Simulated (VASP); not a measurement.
A convergence study with VASP on Ir (fcc): one setting is varied, all else stays as given below, so the limit is that of these other settings.

```
Ir
1.0
    0.00000     1.92000     1.92000
    1.92000     0.00000     1.92000
    1.92000     1.92000     0.00000
Ir
1
Direct
  0.00000   0.00000   0.00000
```

Method: PBEsol GGA, VASP's PBE PAW potentials (set 64) (plane waves; VASP). The tightest run used: 550 eV cut-off, 22×22×22 Monkhorst-Pack mesh, first-order Methfessel-Paxton smearing of 0.10 eV, potentials Ir.

```json
[
 {"setting": "1×1×1 mesh", "E (eV/atom)": "-18.6406", "pressure (GPa)": "-58.67", "irreducible k-points": "1"},
 {"setting": "2×2×2 mesh", "E (eV/atom)": "-10.4975", "pressure (GPa)": "-11.87", "irreducible k-points": "2"},
 {"setting": "3×3×3 mesh", "E (eV/atom)": "-8.5052", "pressure (GPa)": "23.65", "irreducible k-points": "4"},
 {"setting": "4×4×4 mesh", "E (eV/atom)": "-9.7573", "pressure (GPa)": "-0.68", "irreducible k-points": "10"},
 {"setting": "5×5×5 mesh", "E (eV/atom)": "-9.5676", "pressure (GPa)": "2.36", "irreducible k-points": "10"},
 {"setting": "6×6×6 mesh", "E (eV/atom)": "-9.8402", "pressure (GPa)": "-2.46", "irreducible k-points": "28"},
 {"setting": "7×7×7 mesh", "E (eV/atom)": "-9.8947", "pressure (GPa)": "-3.07", "irreducible k-points": "20"},
 {"setting": "8×8×8 mesh", "E (eV/atom)": "-9.8048", "pressure (GPa)": "-1.52", "irreducible k-points": "60"},
 {"setting": "9×9×9 mesh", "E (eV/atom)": "-9.8420", "pressure (GPa)": "-2.47", "irreducible k-points": "35"},
 {"setting": "10×10×10 mesh", "E (eV/atom)": "-9.8264", "pressure (GPa)": "-2.08", "irreducible k-points": "110"},
 {"setting": "11×11×11 mesh", "E (eV/atom)": "-9.7899", "pressure (GPa)": "-1.45", "irreducible k-points": "56"}
]
```

Problem. These are the cheaper rows. Estimate the results at 22×22×22 mesh, and how far the last row shown lies from them.

Solution. 
| quantity | tightest run | last row shown is off by |
|---|---|---|
| E (eV/atom) | -9.8186 | 0.0288 |
| pressure (GPa) | -1.93 | 0.47 |

The compound is Ir in the fcc structure. The cell was not relaxed at this level.
